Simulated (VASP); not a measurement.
# Ta3P2 (Fmmm) in VASP: further runs, part 2 of 2

VASP 6.6.1. The steps go on from the part before.

**4. Single point, PBE**

This run uses another cell than the first one, of 15.87 Å³/atom, 0.774 times its volume.

INCAR reads:

```
PREC     = Accurate       # precision mode
ENCUT    = 520            # plane-wave cutoff, eV
EDIFF    = 1E-6           # SCF threshold, eV
ISMEAR   = 0              # smearing method
SIGMA    = 0.1            # smearing width, eV
LREAL    = F              # projectors in reciprocal space
LASPH    = T              # aspherical terms in the spheres
NELM     = 100            # most SCF steps
ALGO     = Normal         # electronic algorithm
ISIF     = 2              # what is computed and relaxed
LWAVE    = F              # write WAVECAR
LCHARG   = F              # write CHGCAR
GGA      = PE             # functional
NBANDS   = 54             # bands
```

KPOINTS reads:

```
Automatic mesh
0
Gamma
  4 4 4
```

POSCAR reads:

```
Ta3P2
1.0
    0.0000000000      2.5257955841      7.0318040101
    4.4668828740      0.0000000000      7.0318040101
    4.4668828740      2.5257955841      0.0000000000
Ta P
6 4
Direct
    0.5554881363      0.2287365146      0.4445118637
    0.7712634854      0.4445118637      0.2287365146
    0.4445118637      0.7712634854      0.5554881363
    0.2287365146      0.5554881363      0.7712634854
    0.8115667483      0.8115667483      0.1884332517
    0.1884332517      0.1884332517      0.8115667483
    0.7834572678      0.2165427322      0.7834572678
    0.2165427322      0.7834572678      0.2165427322
    0.2500000000      0.2500000000      0.2500000000
    0.7500000000      0.7500000000      0.7500000000
```

Potentials or basis: VASP PAW PBE potentials, release 64 (Ta_pv, P).

Command:

```sh
$ cat potpaw_PBE.64/Ta_pv/POTCAR potpaw_PBE.64/P/POTCAR > POTCAR
$ mpirun -np 1 vasp_std > vasp.out
```

OUTCAR:

```text
PREC = Accurate
   ENCUT = 520
   EDIFF = 1E-6
   ISMEAR = 0
   LREAL = F
   LASPH = T
   NELM = 100
   ISIF = 2
   GGA = PE

 ion  position               nearest neighbor table
   1  0.555  0.229  0.445-  10 2.49   9 2.49   7 2.55   8 2.55   4 2.92   4 2.96   4 2.96   2 3.03
                             5 3.13   5 3.13   5 3.21   6 3.21
   2  0.771  0.445  0.229-   9 2.49  10 2.49   7 2.55   8 2.55   3 2.92   3 2.96   3 2.96   1 3.03
                             6 3.13   6 3.13   6 3.21   5 3.21
   3  0.445  0.771  0.555-   9 2.49  10 2.49   8 2.55   7 2.55   2 2.92   2 2.96   2 2.96   4 3.03
                             6 3.13   6 3.13   6 3.21   5 3.21
   4  0.229  0.555  0.771-  10 2.49   9 2.49   8 2.55   7 2.55   1 2.92   1 2.96   1 2.96   3 3.03
[... 1252 lines left out ...]
 VOLUME and BASIS-vectors are now :
 -----------------------------------------------------------------------------
  energy-cutoff  :      520.00
  volume of cell :      158.67
      direct lattice vectors                 reciprocal lattice vectors
     0.000000000  2.525795584  7.031804010    -0.111934880  0.197957429  0.071105509
     4.466882874  0.000000000  7.031804010     0.111934880 -0.197957429  0.071105509
     4.466882874  2.525795584  0.000000000     0.111934880  0.197957429 -0.071105509

 POSITION                                       TOTAL-FORCE (eV/Angst)
 -----------------------------------------------------------------------------------
      3.00732      2.52580      5.51451         0.006414     -0.000000      0.009081
      3.00732      2.52580      8.54909         0.006414     -0.000000     -0.009081
      5.92644      2.52580      8.54909        -0.006414     -0.000000     -0.009081
      5.92644      2.52580      5.51451        -0.006414     -0.000000      0.009081
      4.46688      2.52580     11.41356         0.000000     -0.000000      0.002871
      4.46688      2.52580      2.65005         0.000000     -0.000000     -0.002871
      4.46688      3.95771      7.03180         0.000000      0.039471      0.000000
      4.46688      1.09389      7.03180         0.000000     -0.039471      0.000000
      2.23344      1.26290      3.51590         0.000000      0.000000     -0.000000
      6.70032      3.78869     10.54771        -0.000000     -0.000000      0.000000
 -----------------------------------------------------------------------------------
    total drift:                                0.000000      0.000000     -0.000000

  FREE ENERGIE OF THE ION-ELECTRON SYSTEM (eV)
  ---------------------------------------------------
  free  energy   TOTEN  =       -95.7250367282 eV

  energy  without entropy=      -95.7055705486  energy(sigma->0) =      -95.71530364
```

OSZICAR:

```text
N       E                     dE             d eps       ncg     rms          rms(c)
DAV:   1     0.794508341929E+03    0.79451E+03   -0.45631E+04  1944   0.160E+03
DAV:   2    -0.506335306185E+02   -0.84514E+03   -0.82395E+03  2108   0.457E+02
DAV:   3    -0.989530513082E+02   -0.48320E+02   -0.47018E+02  2484   0.938E+01
DAV:   4    -0.100400915689E+03   -0.14479E+01   -0.14152E+01  2416   0.140E+01
DAV:   5    -0.100433970807E+03   -0.33055E-01   -0.32905E-01  2424   0.205E+00    0.400E+01
DAV:   6    -0.962542350003E+02    0.41797E+01   -0.13930E+01  2418   0.169E+01    0.192E+01
DAV:   7    -0.958761795670E+02    0.37806E+00   -0.31341E+00  2408   0.777E+00    0.470E+00
DAV:   8    -0.957664929876E+02    0.10969E+00   -0.13139E+00  2530   0.746E+00    0.182E+00
DAV:   9    -0.957253056748E+02    0.41187E-01   -0.22425E-01  2492   0.194E+00    0.564E-01
DAV:  10    -0.957251999403E+02    0.10573E-03   -0.11616E-02  2362   0.471E-01    0.342E-01
DAV:  11    -0.957250447276E+02    0.15521E-03   -0.19824E-03  2434   0.215E-01    0.113E-01
DAV:  12    -0.957250450051E+02   -0.27757E-06   -0.42688E-04  2418   0.968E-02    0.433E-02
DAV:  13    -0.957250380614E+02    0.69438E-05   -0.36741E-05  2318   0.239E-02    0.241E-02
DAV:  14    -0.957250367074E+02    0.13539E-05   -0.76158E-06  2088   0.125E-02    0.332E-03
DAV:  15    -0.957250367282E+02   -0.20751E-07   -0.79852E-07  1284   0.437E-03
   1 F= -.95725037E+02 E0= -.95715304E+02  d E =-.194662E-01
```

stdout:

```text
POSCAR found type information on POSCAR TaP
 POSCAR found :  2 types and      10 ions
 scaLAPACK will be used
 LDA part: xc-table for (Slater+PW92), standard interpolation
 POSCAR, INCAR and KPOINTS ok, starting setup
 FFT: planning ... GRIDC
 FFT: planning ... GRID_SOFT
 FFT: planning ... GRID
 WAVECAR not read
 entering main loop
```

It took 7.8 min on 1 thread of AMD EPYC 7R43 (Zen 3), shared host; peak memory 0.34 GiB.

What came out:

```
Free energy            : -95.7250 eV
Pressure               : 0.2 GPa
Largest force          : 0.039 eV/Å
Band gap on the k mesh : none (metal or under the smearing width)
```

Forces on the atoms (eV/Å):
```
Ta   0.006  0.000  0.009
Ta   0.006  0.000 -0.009
Ta  -0.006  0.000 -0.009
Ta  -0.006  0.000  0.009
Ta   0.000  0.000  0.003
Ta   0.000  0.000 -0.003
P    0.000  0.039  0.000
P    0.000 -0.039  0.000
P    0.000  0.000  0.000
P    0.000  0.000  0.000
```

Stress tensor (GPa, compression positive):
```
 0.40  0.00  0.00
 0.00 -0.09  0.00
 0.00  0.00  0.36
```

Caveat: the k mesh is coarse (spacing up to 0.37 Å⁻¹), so the values aren't converged.

**5. Overview**

| cell | k mesh | mesh quality | gap on the mesh (eV) | pressure (GPa) | largest force (eV/Å) |
| --- | --- | --- | --- | --- | --- |
| Fmmm, 20.49 Å³/atom | 4 × 4 × 4 | not flagged | none | 65.1 | 26.93 |
| Fmmm, 15.89 Å³/atom | 10 × 10 × 10 | not flagged | none | 0.1 | 0.04 |
| Fmmm, 15.87 Å³/atom | 4 × 4 × 4 | coarse | none | 0.2 | 0.04 |

Alike in all rows: task single point; level PBE; potentials or basis VASP PAW PBE potentials, release 64 (Ta_pv, P); no spin polarisation; cutoff (eV) 520; smearing gaussian 0.1 eV.

Caveats: some runs use coarse meshes; the pressure on the cell as given is tens of GPa (some runs); forces of over 1 eV/Å show positions far from the minimum, so gaps and moduli don't describe the material at rest (some runs).

Total energies depend on the potentials used, so only differences within one code and one set of settings carry meaning.
